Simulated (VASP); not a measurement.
# Metal contacts to graphene

Does the doping of graphene follow the work function of the metal under it?

Calculated with VASP 6.6.1; optB86b-vdW; plane waves and PAW (C), in the first sound run; inputs show where later runs differ.

## (1) The structure

The cell holds 2 atoms: 2 C. Its edges and angles: a = 2.465 Å, b = 2.465 Å, c = 22.000 Å, α = 90.0°, β = 90.0°, γ = 120.0°. Vacuum lies along c.

Structure file:

```
C
1.0
     2.46500    0.00000    0.00000
    -1.23250    2.13475    0.00000
     0.00000    0.00000   22.00000
C
2
Direct
  0.33333 0.66667 0.50000
  0.66667 0.33333 0.50000
```

## (2) Relax the free sheet, optB86b-vdW

The sheet sets the in-plane lattice; the metals are strained to it.

Level: optB86b-vdW; plane waves and PAW (C).

INCAR reads:

```
SYSTEM = C
PREC = Accurate
ENCUT = 400
EDIFF = 1E-06
NELM = 120
ISMEAR = 0
SIGMA = 0.05
LREAL = Auto
ALGO = Normal
GGA = MK
AGGAC = 0
LUSE_VDW = .TRUE.
PARAM1 = 0.1234
PARAM2 = 1
LASPH = .TRUE.
NBANDS = 10
LORBIT = 11
LWAVE = .FALSE.
LCHARG = .FALSE.
KPAR = 16
IBRION = 2
NSW = 40
ISIF = 3
EDIFFG = -0.01
POTIM = 0.4
LATTICE_CONSTRAINTS = .TRUE. .TRUE. .FALSE.
```

POSCAR reads:

```
C
1.0
    2.4650000000      0.0000000000      0.0000000000
   -1.2325000000      2.1347526203      0.0000000000
    0.0000000000      0.0000000000     22.0000000000
C
2
Direct
    0.3333333333      0.6666666667      0.5000000000
    0.6666666667      0.3333333333      0.5000000000
```

KPOINTS reads:

```
Automatic mesh
0
Gamma
15 15 1
0 0 0
```

Potentials, in the order of the species: C (PBE family, release 64).

Run with:

```
$ mpirun -np 16 vasp_std
```

The log of the run:

```text
[banner, memory and clock lines left out]
running   16 mpi-ranks, on    1 nodes
[...]
|                                                                             |
|           W    W    AA    RRRRR   N    N  II  N    N   GGGG   !!!           |
|           W    W   A  A   R    R  NN   N  II  NN   N  G    G  !!!           |
|           W    W  A    A  R    R  N N  N  II  N N  N  G       !!!           |
|           W WW W  AAAAAA  RRRRR   N  N N  II  N  N N  G  GGG   !            |
|           WW  WW  A    A  R   R   N   NN  II  N   NN  G    G                |
|           W    W  A    A  R    R  N    N  II  N    N   GGGG   !!!           |
|                                                                             |
|     For optimal performance we recommend to set                             |
|       NCORE = 2 up to number-of-cores-per-socket                            |
|     NCORE specifies how many cores store one orbital (NPAR=cpu/NCORE).      |
|     This setting can greatly improve the performance of VASP for DFT.       |
[...]
DAV:   8    -0.161439474394E+02   -0.17108E-05   -0.13501E-07   682   0.172E-03    0.402E-04
DAV:   9    -0.161439491693E+02   -0.17299E-05   -0.10036E-07   638   0.211E-03    0.218E-04
DAV:  10    -0.161439493368E+02   -0.16748E-06   -0.36134E-08   644   0.109E-03
   2 F= -.16143949E+02 E0= -.16143699E+02  d E =0.267584E-03
 trial-energy change:    0.000268  1 .order    0.000275   -0.000743    0.001294
 step:   0.3702(harm=  0.3648)  dis= 0.00000  next Energy=   -16.144355 (dE=-0.138E-03)
[...]
N       E                     dE             d eps       ncg     rms          rms(c)
DAV:   1    -0.161444149433E+02   -0.46577E-03   -0.61716E-03   630   0.663E-01    0.541E-02
DAV:   2    -0.161443728132E+02    0.42130E-04   -0.68317E-05   618   0.605E-02    0.361E-02
DAV:   3    -0.161443434227E+02    0.29390E-04   -0.35655E-05   648   0.375E-02    0.648E-03
DAV:   4    -0.161443446354E+02   -0.12126E-05   -0.10026E-06   666   0.736E-03    0.231E-03
DAV:   5    -0.161443473465E+02   -0.27112E-05   -0.77719E-07   608   0.465E-03    0.971E-04
DAV:   6    -0.161443476128E+02   -0.26630E-06   -0.14009E-08   712   0.762E-04
   3 F= -.16144348E+02 E0= -.16144097E+02  d E =-.130692E-03
[...]
reached required accuracy - stopping structural energy minimisation
```

It took 2.8 min on 16 MPI ranks of Intel Xeon 6975P-C (Granite Rapids), shared host; peak memory 6.7 GiB.

Lines that name or quote the potential files are left out of all logs, and their timing lines are given in words.

OUTCAR, selected parts (step 2):

```text
  Total        0.0009505      0.0009505     -0.2983986      0.0000000      0.0000000      0.0000000
  in kB        0.0131810      0.0131810     -4.1379166      0.0000000      0.0000000      0.0000000
  external PRESSURE =      -1.3705182 kB  Pullay stress =       0.0000000 kB

 POSITION                                       TOTAL-FORCE (eV/Angst)
 -----------------------------------------------------------------------------------
     -0.00000      1.42176     11.00000         0.000000     -0.000000      0.000000
      1.23128      0.71088     11.00000        -0.000000      0.000000      0.000000
 -----------------------------------------------------------------------------------
    total drift:                                0.000000      0.000000      0.000000

  FREE ENERGIE OF THE ION-ELECTRON SYSTEM (eV)
  ---------------------------------------------------
  free  energy   TOTEN  =       -16.1443476128 eV

  energy  without entropy=      -16.1438461110  energy(sigma->0) =      -16.14409686

 reached required accuracy - stopping structural energy minimisation

[... 3 further parts left out ...]
[key lines of the parts left out:]
E-fermi :  -2.9644
```

Numbers from this step:

* energy(sigma→0) of the program: -16.1441 eV
* volume: 115.538 Å³
* ionic steps: 3

## (3) Levels of the free sheet, optB86b-vdW

The free sheet gives its levels against the core potential of C.

Level: optB86b-vdW; plane waves and PAW (C).

System, named by how it was started: C (graphene). The cell holds 8 atoms: 8 C. Its edges and angles: a = 4.925 Å, b = 4.925 Å, c = 22.000 Å, α = 90.0°, β = 90.0°, γ = 120.0°. It derives from C (graphene), repeated 2×2×1. Vacuum lies along c.

INCAR reads:

```
SYSTEM = C
PREC = Normal
ENCUT = 400
EDIFF = 1E-06
NELM = 120
ISMEAR = 0
SIGMA = 0.05
LREAL = .FALSE.
ALGO = Fast
GGA = MK
AGGAC = 0
LUSE_VDW = .TRUE.
PARAM1 = 0.1234
PARAM2 = 1
LASPH = .TRUE.
NBANDS = 36
LORBIT = 11
LWAVE = .FALSE.
LCHARG = .FALSE.
KPAR = 8
NCORE = 2
IDIPOL = 3
LDIPOL = .TRUE.
DIPOL = 0.5 0.5 0.5
LVHAR = .TRUE.
LVACPOTAV = .TRUE.
NEDOS = 1500
```

POSCAR reads:

```
C
1.0
    4.9251126472      0.0000000000      0.0000000000
   -2.4625563236      4.2652726688      0.0000000000
    0.0000000000      0.0000000000     22.0000000000
C
8
Direct
    0.1666666666      0.3333333334      0.5000000000
    0.1666666666      0.8333333333      0.5000000000
    0.6666666667      0.3333333334      0.5000000000
    0.6666666666      0.8333333333      0.5000000000
    0.3333333334      0.1666666666      0.5000000000
    0.3333333334      0.6666666666      0.5000000000
    0.8333333333      0.1666666666      0.5000000000
    0.8333333333      0.6666666666      0.5000000000
```

KPOINTS reads:

```
Automatic mesh
0
Gamma
9 9 1
0 0 0
```

Run with:

```
$ mpirun -np 16 vasp_std
```

The log of the run:

```text
[banner, memory and clock lines left out]
running   16 mpi-ranks, on    1 nodes
[...]
[... a notice as in an earlier step ...]

 [... a notice as in an earlier step ...]

 LDA part: xc-table for (Slater+PW92), standard interpolation
 POSCAR, INCAR and KPOINTS ok, starting setup
[...]
entering main loop
       N       E                     dE             d eps       ncg     rms          rms(c)
DAV:   1     0.219691635811E+03    0.21969E+03   -0.98349E+03   952   0.520E+02
DAV:   2    -0.363191582081E+02   -0.25601E+03   -0.23526E+03  1384   0.152E+02
DAV:   3    -0.687518990700E+02   -0.32433E+02   -0.32175E+02  1160   0.579E+01
DAV:   4    -0.695804198278E+02   -0.82852E+00   -0.82447E+00  1100   0.114E+01
[...]
RMM:  18    -0.645949621764E+02   -0.72913E-05   -0.54220E-06  1272   0.101E-02    0.654E-03
RMM:  19    -0.645949760492E+02   -0.13873E-04   -0.34903E-06  1234   0.711E-03    0.211E-03
RMM:  20    -0.645949760409E+02    0.82382E-08   -0.54233E-07  1071   0.314E-03
|                                                                             |
|           W    W    AA    RRRRR   N    N  II  N    N   GGGG   !!!           |
|           W    W   A  A   R    R  NN   N  II  NN   N  G    G  !!!           |
|           W    W  A    A  R    R  N N  N  II  N N  N  G       !!!           |
|           W WW W  AAAAAA  RRRRR   N  N N  II  N  N N  G  GGG   !            |
|           WW  WW  A    A  R   R   N   NN  II  N   NN  G    G                |
|           W    W  A    A  R    R  N    N  II  N    N   GGGG   !!!           |
|                                                                             |
|     Did not find any points to average over, which means that no vacuum     |
|     field-free region was found. Please increase the size of  your cell     |
|     in the dimension of the dipole correction to obtain accurate            |
|     workfunction values.                                                    |
|                                                                             |

   1 F= -.64594976E+02 E0= -.64594280E+02  d E =-.139306E-02
```

The job ended after 69 s (16 MPI ranks; peak memory 6.7 GiB; 12 min of CPU time).

From OUTCAR (step 3):

```text
  LATTYP: Found a hexagonal cell.
 ALAT       =     4.9251126472
 C/A-ratio  =     4.4669029068

 Subroutine GETGRP returns: Found 24 space group operations
 (whereof 24 operations were pure point group operations)

The static configuration has the point symmetry D_6h.

 Found     12 irreducible k-points:

   k-points           NKPTS =     12   k-points in BZ     NKDIM =     12   number of bands    NBANDS=     36

   dimension x,y,z NGX =    24 NGY =   24 NGZ =  108
   dimension x,y,z NGXF=    48 NGYF=   48 NGZF=  216

   ENCUT  =  400.0 eV  29.40 Ry    5.42 a.u.   8.03  8.03 35.88*2*pi/ulx,y,z

   NELECT =      32.0000    total number of electrons

 dipolmoment           0.000000      0.000000      0.000000 electrons x Angstroem

 E-fermi :  -2.9668

 k-point     1 :       0.0000    0.0000    0.0000
  band No.  band energies     occupation
    ...
     12      -6.0564      2.00000
     13      -6.0557      2.00000
     14      -5.3368      2.00000
     15      -5.3368      2.00000
     16      -5.3368      2.00000
     17      -1.2928      0.00000
     18      -1.2928      0.00000
     19      -1.2928      0.00000
     20      -0.1529      0.00000
     21       0.5420      0.00000
    ...

 k-point     2 :       0.1111    0.0000    0.0000
  band No.  band energies     occupation
    ...
     12      -6.3496      2.00000
     13      -6.2115      2.00000
     14      -5.7646      2.00000
     15      -5.3892      2.00000
     16      -5.3892      2.00000
     17      -1.1632      0.00000
     18      -1.1632      0.00000
     19      -0.7515      0.00000
     20      -0.0533      0.00000
     21       0.6429      0.00000
    ...

Total vdW correction in eV:      5.3196921

  Total       -0.0032563     -0.0032563     -1.0922268      0.0000000     -0.0000000     -0.0000000
  in kB       -0.0112889     -0.0112889     -3.7864984      0.0000000     -0.0000000     -0.0000000
  external PRESSURE =      -1.2696921 kB  Pullay stress =       0.0000000 kB

  energy-cutoff  :      400.00
  volume of cell :      462.15
      direct lattice vectors                 reciprocal lattice vectors
     4.925112647  0.000000000  0.000000000     0.203041041  0.117225800  0.000000000
    -2.462556324  4.265272669  0.000000000     0.000000000  0.234451600  0.000000000
     0.000000000  0.000000000 22.000000000     0.000000000  0.000000000  0.045454545

 POSITION                                       TOTAL-FORCE (eV/Angst)
 -----------------------------------------------------------------------------------
     -0.00000      1.42176     11.00000        -0.000000      0.000000     -0.000000
     -1.23128      3.55439     11.00000         0.000000     -0.000000      0.000000
      2.46256      1.42176     11.00000         0.000000      0.000000     -0.000000
      1.23128      3.55439     11.00000         0.000000      0.000000      0.000000
      1.23128      0.71088     11.00000        -0.000000      0.000000     -0.000000
      0.00000      2.84352     11.00000        -0.000000     -0.000000      0.000000
      3.69383      0.71088     11.00000        -0.000000      0.000000     -0.000000
      2.46256      2.84352     11.00000        -0.000000     -0.000000      0.000000
 -----------------------------------------------------------------------------------
    total drift:                               -0.000000      0.000000      0.000000

  FREE ENERGIE OF THE ION-ELECTRON SYSTEM (eV)
  ---------------------------------------------------
  free  energy   TOTEN  =       -64.5949760409 eV

  energy  without entropy=      -64.5935829802  energy(sigma->0) =      -64.59427951

Total vdW correction in eV:      5.3196652

 vacuum level on the upper side and lower side of the slab         1.373         1.373

 total charge
# of ion       s       p       d       tot
------------------------------------------
    1        0.865   1.796   0.000   2.661
    2        0.865   1.796   0.000   2.661
    3        0.865   1.796   0.000   2.661
    4        0.865   1.796   0.000   2.661
    5        0.865   1.796   0.000   2.661
    6        0.865   1.796   0.000   2.661
    7        0.865   1.796   0.000   2.661
    8        0.865   1.796   0.000   2.661
--------------------------------------------------
tot          6.919  14.366   0.000  21.285

[... 7 further parts left out ...]
```

Numbers from this step:

| Quantity | Value |
| --- | --- |
| energy(sigma→0) of the program | -64.5943 eV |
| work function, upper and lower side | 4.34, 4.34 eV |

VASP warns that it found no field-free region by its own threshold; the planar potential, read 60 % of the way from the top atom to the cell's edge, stands at 4.35 eV above the Fermi level.

## (4) Relax the metal slab, optB86b-vdW

One member in full, Ru: the two lower layers are held.

Level: optB86b-vdW; plane waves and PAW (Ru_pv).

System, named by how it was started: Ru slab. The cell holds 12 atoms: 12 Ru. Its edges and angles: a = 4.925 Å, b = 4.925 Å, c = 26.159 Å, α = 90.0°, β = 90.0°, γ = 120.0°. It derives from Ru. Vacuum lies along c.

INCAR reads:

```
SYSTEM = Ru
PREC = Normal
ENCUT = 400
EDIFF = 1E-05
NELM = 120
ISMEAR = 1
SIGMA = 0.1
LREAL = Auto
ALGO = Fast
GGA = MK
AGGAC = 0
LUSE_VDW = .TRUE.
PARAM1 = 0.1234
PARAM2 = 1
LASPH = .TRUE.
NBANDS = 104
LORBIT = 11
LWAVE = .FALSE.
LCHARG = .FALSE.
KPAR = 4
IBRION = 2
NSW = 30
ISIF = 2
EDIFFG = -0.03
POTIM = 0.4
MAXMIX = 40
IDIPOL = 3
LDIPOL = .TRUE.
DIPOL = 0.5 0.5 0.424
```

POSCAR reads:

```
Ru
1.0
    4.9251126470      0.0000000000      0.0000000000
   -2.4625563240      4.2652726690      0.0000000000
    0.0000000000      0.0000000000     26.1593291360
Ru
12
Selective dynamics
Direct
    0.0000000000      0.0000000000      0.3058182400  F F F
    0.3333330000      0.6666670000      0.3058182400  F F F
    0.6666670000      0.3333330000      0.3058182400  F F F
    0.3333333330      0.3333333330      0.3843030400  F F F
    0.6666663330      0.0000003330      0.3843030400  F F F
    0.0000003330      0.6666663330      0.3843030400  F F F
    0.0000000000      0.0000000000      0.4627878400  T T T
    0.3333330000      0.6666670000      0.4627878400  T T T
    0.6666670000      0.3333330000      0.4627878400  T T T
    0.3333333330      0.3333333330      0.5412726400  T T T
    0.6666663330      0.0000003330      0.5412726400  T T T
    0.0000003330      0.6666663330      0.5412726400  T T T
```

KPOINTS reads:

```
Automatic mesh
0
Gamma
6 6 1
0 0 0
```

The projector-augmented-wave data sets are Ru_pv (PBE family, release 64).

Run with:

```
$ mpirun -np 4 vasp_std
```

The log of the run:

```text
[banner, memory and clock lines left out]
running    4 mpi-ranks, on    1 nodes
[...]
[... a notice as in an earlier step ...]

 [... a notice as in an earlier step ...]

 LDA part: xc-table for (Slater+PW92), standard interpolation
 POSCAR, INCAR and KPOINTS ok, starting setup
[...]
entering main loop
       N       E                     dE             d eps       ncg     rms          rms(c)
DAV:   1     0.135276280193E+04    0.13528E+04   -0.94366E+04  2008   0.121E+03
DAV:   2    -0.305384366869E+02   -0.13833E+04   -0.13300E+04  1624   0.387E+02
DAV:   3    -0.736687647914E+02   -0.43130E+02   -0.40492E+02  1720   0.623E+01
DAV:   4    -0.751766903249E+02   -0.15079E+01   -0.14867E+01  1824   0.952E+00
[...]
RMM:  23    -0.668951091814E+02   -0.12331E-04   -0.17855E-06   767   0.559E-03    0.109E-03
RMM:  24    -0.668951195635E+02   -0.10382E-04   -0.17246E-06   841   0.524E-03    0.640E-04
RMM:  25    -0.668951199898E+02   -0.42633E-06   -0.67821E-07   612   0.298E-03
   1 F= -.66895120E+02 E0= -.66897907E+02  d E =-.668951E+02
[... from here on, the cycles between the ionic steps are left out ...]
   2 F= -.66958414E+02 E0= -.66959189E+02  d E =-.632936E-01
   3 F= -.66959405E+02 E0= -.66959879E+02  d E =-.642849E-01
   4 F= -.66961120E+02 E0= -.66961616E+02  d E =-.171507E-02
   5 F= -.66964579E+02 E0= -.66965148E+02  d E =-.517434E-02
   6 F= -.66963104E+02 E0= -.66963879E+02  d E =-.369911E-02
   7 F= -.66965369E+02 E0= -.66965981E+02  d E =-.596452E-02
[...]
reached required accuracy - stopping structural energy minimisation
```

The job ended after 18 min (4 MPI ranks; peak memory 3 GiB; 47 min of CPU time).

Parts of OUTCAR (step 4):

```text
  Total      -34.7582898    -34.7582898     -5.2554621      0.0000000      0.0000000      0.0000000
  in kB     -101.3396528   -101.3396528    -15.3225808      0.0000000      0.0000000      0.0000000
  external PRESSURE =     -72.6672955 kB  Pullay stress =       0.0000000 kB

 POSITION                                       TOTAL-FORCE (eV/Angst)
 -----------------------------------------------------------------------------------
      0.00000      0.00000      8.00000         0.000000     -0.000000      0.693640
     -0.00000      2.84352      8.00000         0.000000     -0.000000      0.693640
      2.46256      1.42176      8.00000        -0.000000     -0.000000      0.693640
      0.82085      1.42176     10.05311         0.000000     -0.000000     -0.682027
      3.28341      0.00000     10.05311        -0.000000     -0.000000     -0.682027
     -1.64170      2.84351     10.05311        -0.000000     -0.000000     -0.682027
     -0.00000      0.00000     12.12254        -0.000000     -0.000000     -0.009092
     -0.00000      2.84352     12.12254         0.000000     -0.000000     -0.009092
      2.46256      1.42176     12.12254        -0.000000      0.000000     -0.009092
      0.82085      1.42176     14.10922         0.000000     -0.000000     -0.002521
      3.28341      0.00000     14.10922         0.000000      0.000000     -0.002521
     -1.64170      2.84351     14.10922         0.000000     -0.000000     -0.002521
 -----------------------------------------------------------------------------------
    total drift:                                0.000008      0.000014     -0.133780

  FREE ENERGIE OF THE ION-ELECTRON SYSTEM (eV)
  ---------------------------------------------------
  free  energy   TOTEN  =       -66.9653693850 eV

  energy  without entropy=      -66.9672032280  energy(sigma->0) =      -66.96598067

[... 1 part as in an earlier step ...]

[... 3 further parts left out ...]
[key lines of the parts left out:]
E-fermi :   0.2567
```

Read from the output:

* energy(sigma→0) of the program: -66.9660 eV
* ionic steps: 7

(Part 1 of 3 ends here.)

[Lines on the potential files, build, host, timing and source positions are cut from VASP's logs without a mark.]

[Logs are printed without paths, hosts, clocks, repeated set-up lines and the standing remarks that a program may print on its own settings, such as how far it seeks lower states.]

[Hosts, paths, dates, database ids (printed as entryN), source tags and the programs' standing remarks are cut or masked in the printed files.]

[In band tables of VASP the shares of atoms and orbitals are scaled to a sum of 1 inside the atoms' spheres.]
